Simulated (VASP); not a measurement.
# NiSe2 (Fm-3m) in VASP: single point with PBE

Aim: the single point of NiSe2 with PBE.

Everything below comes from runs of VASP 6.6.1. Logs are shortened: lines on timing, memory, paths and dates and some standing lists are left out, and cuts for length are marked.

## 1. The cell of the first run

The structure is cubic, space group Fm-3m (No. 225). The conventional cell has a = 5.896 Å, b = 5.896 Å, c = 5.896 Å, α = 90.00°, β = 90.00°, γ = 90.00°. Within 3.4 Å of Ni (site symmetry m-3m) lie 8 Se at 2.55 Å. Within 3.4 Å of Se (site symmetry -43m) lie 4 Ni at 2.55 Å and 6 Se at 2.95 Å.

## 2. Single point, PBE, collinear spin, ferromagnetic start

INCAR reads:

```
SYSTEM = NiSe2
ALGO = Normal ; EDIFF = 1E-6
ENCUT = 600 ; GGA = PE
GGA_COMPAT = .FALSE. ; ISIF = 2
ISMEAR = -1 ; ISPIN = 2
LASPH = .TRUE. ; LCHARG = .TRUE.
LELF = .TRUE. ; LMAXMIX = 4
LORBIT = 11 ; LREAL = .FALSE.
LVHAR = .TRUE. ; LWAVE = .FALSE.
MAGMOM = 2.5 0 0 ; NBANDS = 22
NELM = 200 ; PREC = Accurate
SIGMA = 0.05
```

KPOINTS reads:

```
k-points
0
G
  8 8 8
  0 0 0
```

POSCAR reads:

```
NiSe2
1.0
    0.0000000000      2.9480161900      2.9480161900
    2.9480161900      0.0000000000      2.9480161900
    2.9480161900      2.9480161900      0.0000000000
Ni Se
1 2
Direct
    0.0000000000      0.0000000000      0.0000000000
    0.2500000000      0.2500000000      0.2500000000
    0.7500000000      0.7500000000      0.7500000000
```

Potentials or basis: VASP PAW PBE potentials, release 64 (Ni, Se).

Launch:

```bash
$ cat potpaw_PBE.64/Ni/POTCAR potpaw_PBE.64/Se/POTCAR > POTCAR
$ mpirun -np 1 vasp_std > vasp.out
```

OUTCAR:

```text
SYSTEM = NiSe2
   EDIFF = 1E-6
   ENCUT = 600
   GGA = PE
   ISIF = 2
   ISMEAR = -1
   ISPIN = 2
   LASPH = .TRUE.
   LORBIT = 11
   LREAL = .FALSE.
   NELM = 200
   PREC = Accurate

 ion  position               nearest neighbor table
   1  0.000  0.000  0.000-   3 2.55   3 2.55   3 2.55   2 2.55   2 2.55   2 2.55   3 2.55   2 2.55

   2  0.250  0.250  0.250-   1 2.55   1 2.55   1 2.55   1 2.55
   3  0.750  0.750  0.750-   1 2.55   1 2.55   1 2.55   1 2.55

  LATTYP: Found a face centered cubic cell.
 ALAT       =     5.8960323800

  Lattice vectors:

 A1 = (   0.0000000000,   2.9480161900,   2.9480161900)
 A2 = (   2.9480161900,   0.0000000000,   2.9480161900)
 A3 = (   2.9480161900,   2.9480161900,   0.0000000000)

Analysis of symmetry for initial positions (statically):
=====================================================================
 Subroutine PRICEL returns:
 Original cell was already a primitive cell.

 Routine SETGRP: Setting up the symmetry group for a
 face centered cubic supercell.

 Subroutine GETGRP returns: Found 48 space group operations
 (whereof 48 operations were pure point group operations)
 out of a pool of 48 trial point group operations.

The static configuration has the point symmetry O_h .

Analysis of symmetry for dynamics (positions and initial velocities):
=====================================================================
 Subroutine PRICEL returns:
 Original cell was already a primitive cell.

 Routine SETGRP: Setting up the symmetry group for a
 face centered cubic supercell.

 Subroutine GETGRP returns: Found 48 space group operations
 (whereof 48 operations were pure point group operations)
 out of a pool of 48 trial point group operations.

The dynamic configuration has the point symmetry O_h .

Analysis of structural, dynamic, and magnetic symmetry:
=====================================================================
 Subroutine PRICEL returns:
 Original cell was already a primitive cell.

 Routine SETGRP: Setting up the symmetry group for a
 face centered cubic supercell.

 Subroutine GETGRP returns: Found 48 space group operations
 (whereof 48 operations were pure point group operations)
 out of a pool of 48 trial point group operations.

The overall configuration has the point symmetry O_h .

 Subroutine INISYM returns: Found 48 space group operations
 (whereof 48 operations are pure point group operations),
 and found     1 'primitive' translations

----------------------------------------------------------------------------------------

                                     Primitive cell

  volume of cell :      51.2412

  direct lattice vectors                    reciprocal lattice vectors
     0.000000000  2.948016190  2.948016190    -0.169605581  0.169605581  0.169605581
     2.948016190  0.000000000  2.948016190     0.169605581 -0.169605581  0.169605581
     2.948016190  2.948016190  0.000000000     0.169605581  0.169605581 -0.169605581

  length of vectors
     4.169124478  4.169124478  4.169124478     0.293765484  0.293765484  0.293765484

  position of ions in fractional coordinates (direct lattice)
     0.000000000  0.000000000  0.000000000
     0.250000000  0.250000000  0.250000000
     0.750000000  0.750000000  0.750000000

  ion indices of the primitive-cell ions
   primitive index   ion index
                 1           1
                 2           2
                 3           3

----------------------------------------------------------------------------------------

 KPOINTS: k-points

Automatic generation of k-mesh.
 Grid dimensions read from file:
 generate k-points for:    8    8    8

 Generating k-lattice:

  Cartesian coordinates                     Fractional coordinates (reciprocal lattice)
    -0.021200698  0.021200698  0.021200698     0.125000000  0.000000000  0.000000000
     0.021200698 -0.021200698  0.021200698     0.000000000  0.125000000  0.000000000
     0.021200698  0.021200698 -0.021200698     0.000000000  0.000000000  0.125000000

  Length of vectors
     0.036720686  0.036720686  0.036720686

  Shift w.r.t. Gamma in fractional coordinates (k-lattice)
     0.000000000  0.000000000  0.000000000

 Subroutine IBZKPT returns following result:
 ===========================================

 Found     29 irreducible k-points:

 Following reciprocal coordinates:
            Coordinates               Weight
  0.000000  0.000000  0.000000      1.000000
  0.125000  0.000000  0.000000      8.000000
  0.250000  0.000000  0.000000      8.000000
  0.375000  0.000000  0.000000      8.000000
  0.500000  0.000000  0.000000      4.000000
  0.125000  0.125000  0.000000      6.000000
[... 16 lines left out ...]
  0.500000  0.250000  0.125000     48.000000
 -0.375000  0.250000  0.125000     24.000000
 [... further k-points ...]
   k-points           NKPTS =     29   k-points in BZ     NKDIM =     29   number of bands    NBANDS=     22
   number of dos      NEDOS =    301   number of ions     NIONS =      3
   total plane-waves  NPLWV =  46656
   dimension x,y,z NGX =    36 NGY =   36 NGZ =   36
   dimension x,y,z NGXF=    72 NGYF=   72 NGZF=   72
   ions per type =               1   2
   NGX,Y,Z   is equivalent  to a cutoff of  14.36, 14.36, 14.36 a.u.
   NGXF,Y,Z  is equivalent  to a cutoff of  28.71, 28.71, 28.71 a.u.
 SYSTEM =  NiSe2
   PREC   = accura    normal or accurate (medium, high low for compatibility)
   ISTART =      0    job   : 0-new  1-cont  2-samecut
   ICHARG =      2    charge: 1-file 2-atom 10-const
   ISPIN  =      2    spin polarized calculation?
   LNONCOLLINEAR =      F non collinear calculations
   LSORBIT =      F    spin-orbit coupling
   LASPH  =      T    aspherical Exc in radial PAW
   ENCUT  =  600.0 eV  44.10 Ry    6.64 a.u.   8.33  8.33  8.33*2*pi/ulx,y,z
   NELM   =    200;   NELMIN=  2; NELMDL= -5     # of ELM steps
   EDIFF  = 0.1E-05   stopping-criterion for ELM
   LREAL  =      F    real-space projection
   EDIFFG = 0.1E-04   stopping-criterion for IOM
   NSW    =      0    number of steps for IOM
   IBRION =     -1    ionic relax: 0-MD 1-quasi-New 2-CG
   NFREE  =      0    steps in history (QN), initial steepest desc. (CG)
   ISIF   =      2    stress and relaxation
   ISYM   =      2    0-nonsym 1-usesym 2-fastsym
   POTIM  = 0.5000    time-step for ionic-motion
   TEBEG  =    0.0;   TEEND  =   0.0 temperature during run
   PSTRESS=    0.0 pullay stress
   NELECT =      22.0000    total number of electrons
   NUPDOWN=      -1.0000    fix difference up-down
   EMIN   =  10.00;   EMAX   =-10.00  energy-range for DOS
   EFERMI =   0.00;   METHOD = LEGACY
   ISMEAR =    -1;   SIGMA  =   0.05  broadening in eV -4-tet -1-fermi 0-gaus
   EFERMI_NEDOS =   21; number of points for ismear=-14 and -15
   IALGO  =     38    algorithm
   IMIX   =      4    mixing-type and parameters
     AMIX     =   0.40;   BMIX     =  1.00
     AMIX_MAG =   1.60;   BMIX_MAG =  1.00
  volume/ion in A,a.u.               =      17.08       115.26
  Fermi-wavevector in a.u.,A,eV,Ry     =   1.235025  2.333859 20.752797  1.525288
  Thomas-Fermi vector in A             =   2.369692
   LORBIT       =     11    0 simple, 1 ext, 2 COOP (PROOUT), +10 PAW based schemes
   GGA     = PE    functional components
   LHFCALC =     F    Hartree Fock is set to
   AEXX    =    0.0000 exact exchange contribution
   IVDW    =     0    specifies the selected vdW correction
   LEPSILON=     F    determine dielectric tensor
   LRPA    =     F    only Hartree local field effects (RPA)
 spin polarized calculation
  energy-cutoff  :      600.00
  volume of cell :       51.24
 maximum number of plane-waves:      1727
 NGX is ok and might be reduce to    36
   NGX = 17   NGY = 17   NGZ = 17

 number of electron      21.9999994 magnetization       0.0049441

 Free energy of the ion-electron system (eV)
  ---------------------------------------------------
  ext. energy  EPLUGINS =         0.00000000
  ---------------------------------------------------
  free energy    TOTEN  =       -12.24712913 eV

  energy without entropy =      -12.22181443  energy(sigma->0) =      -12.23447178

 E-fermi :   7.1629     XC(G=0): -11.0008

 val. band max:        7.1568822025   @ k =  -0.3750   0.1250   0.0000
 cond. band min:       7.1797074799   @ k =   0.3750   0.1250   0.0000
 fundamental gap:      0.0228252774
 Fermi energy:         7.1629272523

 spin component 1

 k-point     1 :       0.0000    0.0000    0.0000
  band No.  band energies     occupation
      1      -9.4620      1.00000
      2      -4.0861      1.00000
      3       1.5651      1.00000
      4       1.5651      1.00000
      5       1.5651      1.00000
      6       4.8423      1.00000
[... 14 lines left out ...]
     21      26.6381      0.00000
     22      26.6416      0.00000

 k-point     2 :       0.1250    0.0000    0.0000
  band No.  band energies     occupation
      1      -9.3084      1.00000
      2      -4.4162      1.00000
      3       1.6434      1.00000
      4       1.6434      1.00000
      5       1.8856      1.00000
      6       4.6979      1.00000
[... 14 lines left out ...]
     21      23.7075      0.00000
     22      24.4887      0.00000

 k-point     3 :       0.2500    0.0000    0.0000
  band No.  band energies     occupation
      1      -8.8590      1.00000
      2      -5.2195      1.00000
      3       1.8712      1.00000
      4       1.8712      1.00000
      5       2.5528      1.00000
      6       4.2601      1.00000
[... 14 lines left out ...]
     21      21.1706      0.00000
     22      21.6214      0.00000
[... 476 lines left out ...]
 k-point    23 :       0.5000    0.2500    0.1250
  band No.  band energies     occupation
      1      -7.8595      1.00000
      2      -6.2667      1.00000
      3       0.6639      1.00000
      4       1.1720      1.00000
      5       2.4423      1.00000
      6       3.6488      1.00000
[... 14 lines left out ...]
     21      21.0162      0.00000
     22      21.6219      0.00000

 k-point    24 :      -0.3750    0.2500    0.1250
  band No.  band energies     occupation
      1      -7.1211      1.00000
      2      -7.0314      1.00000
      3       0.5496      1.00000
      4       0.8667      1.00000
      5       2.7700      1.00000
      6       3.3309      1.00000
[... 14 lines left out ...]
     21      19.7957      0.00000
     22      21.6224      0.00000

 [... further k-points ...]

 spin component 2

 k-point     1 :       0.0000    0.0000    0.0000
  band No.  band energies     occupation
      1      -9.4615      1.00000
      2      -4.0855      1.00000
      3       1.5665      1.00000
      4       1.5665      1.00000
      5       1.5665      1.00000
      6       4.8448      1.00000
[... 14 lines left out ...]
     21      26.6391      0.00000
     22      26.6432      0.00000

 k-point     2 :       0.1250    0.0000    0.0000
  band No.  band energies     occupation
      1      -9.3080      1.00000
      2      -4.4156      1.00000
      3       1.6447      1.00000
      4       1.6447      1.00000
      5       1.8869      1.00000
      6       4.7001      1.00000
[... 14 lines left out ...]
     21      23.7081      0.00000
     22      24.4892      0.00000

 k-point     3 :       0.2500    0.0000    0.0000
  band No.  band energies     occupation
      1      -8.8586      1.00000
      2      -5.2189      1.00000
      3       1.8726      1.00000
      4       1.8726      1.00000
      5       2.5535      1.00000
      6       4.2619      1.00000
[... 14 lines left out ...]
     21      21.1710      0.00000
     22      21.6219      0.00000
[... 476 lines left out ...]
 k-point    23 :       0.5000    0.2500    0.1250
  band No.  band energies     occupation
      1      -7.8590      1.00000
      2      -6.2662      1.00000
      3       0.6643      1.00000
      4       1.1725      1.00000
      5       2.4435      1.00000
      6       3.6504      1.00000
[... 14 lines left out ...]
     21      21.0166      0.00000
     22      21.6224      0.00000

 k-point    24 :      -0.3750    0.2500    0.1250
  band No.  band energies     occupation
      1      -7.1206      1.00000
      2      -7.0309      1.00000
      3       0.5500      1.00000
      4       0.8673      1.00000
      5       2.7715      1.00000
      6       3.3321      1.00000
[... 14 lines left out ...]
     21      19.7960      0.00000
     22      21.6229      0.00000

 [... further k-points ...]
[... 5 lines left out ...]
  --------------------------------------------------------------------------------------
  -------------------------------------------------------------------------------------
  Total        2.4611466      2.4611466      2.4611466     -0.0000000     -0.0000000      0.0000000
  in kB       76.9535165     76.9535165     76.9535165     -0.0000000     -0.0000000      0.0000000
  external PRESSURE =      76.9535165 kB  Pullay stress =       0.0000000 kB

 VOLUME and BASIS-vectors are now :
 -----------------------------------------------------------------------------
  energy-cutoff  :      600.00
  volume of cell :       51.24
      direct lattice vectors                 reciprocal lattice vectors
     0.000000000  2.948016190  2.948016190    -0.169605581  0.169605581  0.169605581
     2.948016190  0.000000000  2.948016190     0.169605581 -0.169605581  0.169605581
     2.948016190  2.948016190  0.000000000     0.169605581  0.169605581 -0.169605581

 POSITION                                       TOTAL-FORCE (eV/Angst)
 -----------------------------------------------------------------------------------
      0.00000      0.00000      0.00000        -0.000000      0.000000     -0.000000
      1.47401      1.47401      1.47401        -0.000000     -0.000000     -0.000000
      4.42202      4.42202      4.42202         0.000000      0.000000      0.000000
 -----------------------------------------------------------------------------------
    total drift:                               -0.000000      0.000000      0.000000

  FREE ENERGIE OF THE ION-ELECTRON SYSTEM (eV)
  ---------------------------------------------------
  free  energy   TOTEN  =       -12.2471291348 eV

  energy  without entropy=      -12.2218144302  energy(sigma->0) =      -12.23447178

 total charge

# of ion       s       p       d       tot
------------------------------------------
    1        0.369   0.431   8.425   9.225
    2        1.540   2.136   0.073   3.748
    3        1.540   2.136   0.073   3.748
--------------------------------------------------
tot          3.449   4.702   8.571  16.721

 magnetization (x)

# of ion       s       p       d       tot
------------------------------------------
    1       -0.000  -0.000   0.004   0.004
    2        0.000   0.000  -0.000   0.000
    3        0.000   0.000  -0.000   0.000
--------------------------------------------------
tot          0.000   0.001   0.004   0.004
```

Wall time 3.5 min (1 thread of AMD EPYC 7R43 (Zen 3), shared host); peak memory 0.26 GiB.

What came out:

| Quantity | Value |
| --- | --- |
| Free energy | -12.2471 eV |
| Pressure | 7.7 GPa |
| Band gap on the k mesh | zero (filled and empty bands overlap) |
| Net moment | 0.00 μB per cell |
| Valence electrons inside the program's atomic spheres | Ni 9.22; Se 3.75 |

Caveat: the starting moments collapsed, and a magnetic state may lie lower. With open d or f shells a metallic result of PBE can be an artefact of self-interaction; +U or a hybrid may open a gap.
